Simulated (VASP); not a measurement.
All values below come from PBEsol GGA, VASP's PBE PAW potentials (set 64) (plane waves; VASP).

Input for VASP

**INCAR**
```
# general
SYSTEM =FeS2
PREC   =Accurate
ENCUT  =400
LREAL  =.FALSE.
LASPH  =.TRUE.
NBANDS =72

# electronic loop
EDIFF  =1E-7
NELM   =100
ALGO   =Normal
LMAXMIX=4

# smearing
ISMEAR =0
SIGMA  =0.01

# functional
GGA    =PS

# output
LWAVE  =.FALSE.
LCHARG =.FALSE.
NEDOS  =1001

# other
LOPTICS=.TRUE.
CSHIFT =0.1
```

**KPOINTS**
```
Automatic
0
G
 15 12 10
```

**POSCAR**
```
FeS2
5.3357510
  0.6269278592   0.0000000000   0.0000000000
  0.0000000000   0.8192284367   0.0000000000
  0.0000000000   0.0000000000   0.9999999435
Fe S
2 4
direct
  0.0000000000   0.0000000000   0.0000000000
  0.5000000000   0.5000000000   0.5000000000
  0.0000000000   0.2063407785   0.3747410361
  0.5000000000   0.7063407785   0.1252589639
  0.5000000000   0.2936592215   0.8747410361
  0.0000000000   0.7936592215   0.6252589639
```

POTCAR, in this order: Fe S (PBE.64 set). Program: vasp_std.

The run wrote:

OSZICAR:
```
       N       E                     dE             d eps       ncg     rms          rms(c)
DAV:   1     0.267454305987E+03    0.26745E+03   -0.11360E+04 49800   0.474E+02
DAV:   2    -0.124479154846E+02   -0.27990E+03   -0.24394E+03 51408   0.154E+02
DAV:   3    -0.423660033513E+02   -0.29918E+02   -0.27903E+02 55320   0.514E+01
DAV:   4    -0.430846362445E+02   -0.71863E+00   -0.71510E+00 57448   0.828E+00
DAV:   5    -0.430923683530E+02   -0.77321E-02   -0.77307E-02 57808   0.926E-01    0.294E+01
DAV:   6    -0.518871356662E+02   -0.87948E+01   -0.14143E+01 63624   0.479E+01    0.337E+01
DAV:   7    -0.399100046688E+02    0.11977E+02   -0.15758E+01 64808   0.487E+01    0.967E+00
DAV:   8    -0.396009245297E+02    0.30908E+00   -0.32053E-01 73376   0.325E+00    0.319E+00
DAV:   9    -0.395643480880E+02    0.36576E-01   -0.60094E-02 75488   0.178E+00    0.911E-01
DAV:  10    -0.395645443661E+02   -0.19628E-03   -0.79530E-03 64056   0.334E-01    0.312E-01
DAV:  11    -0.395645513590E+02   -0.69929E-05   -0.39585E-04 68128   0.128E-01    0.136E-01
DAV:  12    -0.395645308193E+02    0.20540E-04   -0.50213E-05 72008   0.676E-02    0.216E-02
DAV:  13    -0.395645307251E+02    0.94272E-07   -0.56475E-06 72616   0.172E-02    0.660E-03
DAV:  14    -0.395645310336E+02   -0.30857E-06   -0.72303E-07 58800   0.348E-03    0.217E-03
DAV:  15    -0.395645310279E+02    0.57153E-08   -0.17991E-08 35848   0.643E-04
   1 F= -.39564531E+02 E0= -.39564531E+02  d E =-.141980E-39
 imaginary and real dielectric function
```

File OUTCAR:
```
------------------------ aborting loop because EDIFF is reached ----------------------------------------
  FORCE on cell =-STRESS in cart. coord.  units (eV):
  Direction    XX          YY          ZZ          XY          YZ          ZX
  --------------------------------------------------------------------------------------
  Total        0.0250837     -0.0283973      0.0707277      0.0000000      0.0000000      0.0000000
  in kB        0.5151016     -0.5831484      1.4524165      0.0000000      0.0000000      0.0000000
  external PRESSURE =       0.4614566 kB  Pullay stress =       0.0000000 kB
  volume of cell :       78.02
      direct lattice vectors                 reciprocal lattice vectors
     3.345130952  0.000000000  0.000000000     0.298941959  0.000000000  0.000000000
     0.000000000  4.371198950  0.000000000     0.000000000  0.228770187  0.000000000
     0.000000000  0.000000000  5.335750698     0.000000000  0.000000000  0.187415053
  FREE ENERGIE OF THE ION-ELECTRON SYSTEM (eV)
  ---------------------------------------------------
  free  energy   TOTEN  =       -39.5645310279 eV

  energy  without entropy=      -39.5645310279  energy(sigma->0) =      -39.56453103

 plasma frequency squared (from intraband transitions) (eV^2)
  --------------------------------------------------------------------------------------
       0.000       0.000       0.000
       0.000       0.000      -0.000
       0.000      -0.000       0.000

 plasma frequency squared (from interband transitions, int dw w eps(2)(w)) (eV^2)
  --------------------------------------------------------------------------------------
     536.316       0.000       0.000       0.000       0.000       0.000
       0.000       0.000     533.351       0.000      -0.000       0.000
       0.000       0.000      -0.000      -0.000     534.563       0.000
```
(Selected blocks of OUTCAR.)

The compound is FeS2 in the marcasite structure. It was relaxed first. The run is not spin-polarised, so no magnetic state was tried.
